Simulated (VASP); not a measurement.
VASP runs on PbO (litharge) share one base input (PBE GGA, plane waves, VASP's PBE PAW potentials (set 64)) and change the settings named in each case.

**INCAR**
```
# general
SYSTEM =PbO
PREC   =Accurate
ENCUT  =520
LREAL  =.FALSE.   # projection in real space or not
LASPH  =.TRUE.   # aspherical one-centre terms

# electronic loop
EDIFF  =1E-6   # SCF stop (eV)
NELM   =100
ALGO   =Normal
LMAXMIX=4

# smearing
ISMEAR =0
SIGMA  =0.05   # width (eV)

# functional
GGA    =PE

# ions
ISIF   =2   # forces and stress, cell fixed

# output
LWAVE  =.FALSE.
LCHARG =.FALSE.
```

File KPOINTS:
```
kpoints
0
Gamma
  5 5 4
```

POSCAR:
```
PbO
10.040
  0.3964143426   0.0000000000   0.0000000000
  0.0000000000   0.3964143426   0.0000000000
  0.0000000000   0.0000000000   0.5000000000
Pb O
2 2
direct
  0.5000000000   0.0000000000   0.7650000000
  0.0000000000   0.5000000000   0.2350000000
  0.5000000000   0.5000000000   0.0000000000
  0.0000000000   0.0000000000   0.0000000000
```

POTCAR, in this order: Pb_d O (PBE.64 set). Program: vasp_std.

```
change          E(σ→0) (eV/atom)  largest force (eV/Å)  −TS (eV)
--------------  ----------------  --------------------  --------
base run                 -5.3542                 0.476    0.0000
NELECT = 39.5                [?]                   [?]   -0.0018
NELECT = 39.9            -5.4811                 0.415   -0.0002
NELECT = 39.98           -5.3799                 0.468   -0.0008
NELECT = 40.02           -5.3201                 0.527   -0.0009
NELECT = 40.1            -5.1825                 0.724   -0.0009
NELECT = 40.5                [?]                   [?]   -0.0043
```

Task: What belongs in the gaps?

Result: 
- NELECT = 39.5, E(σ→0) (eV/atom): -5.9505
- NELECT = 39.5, largest force (eV/Å): 0.083
- NELECT = 40.5, E(σ→0) (eV/atom): -4.4552
- NELECT = 40.5, largest force (eV/Å): 1.212

Charged cells carry a uniform compensating background. Their energies depend on the zero of the average potential and leave out the electron reservoir, so the fall in energy as electrons are removed doesn't mean a more stable crystal. Their −TS depends on how the few k-points of this mesh are filled, and isn't converged. Unless said otherwise, spin-orbit coupling is left out, though it shifts the bands of the heavy elements here.

Left out are runs that ran out of time, are held back, or changed the cell or the kind of run, fixed moments of cells without a moment, rows past the twelfth, gaps on odd meshes, pressures of charged cells and columns that move by less than the noise.

The compound is PbO in the litharge structure. The cell was not relaxed at this level, forces remain on its atoms.
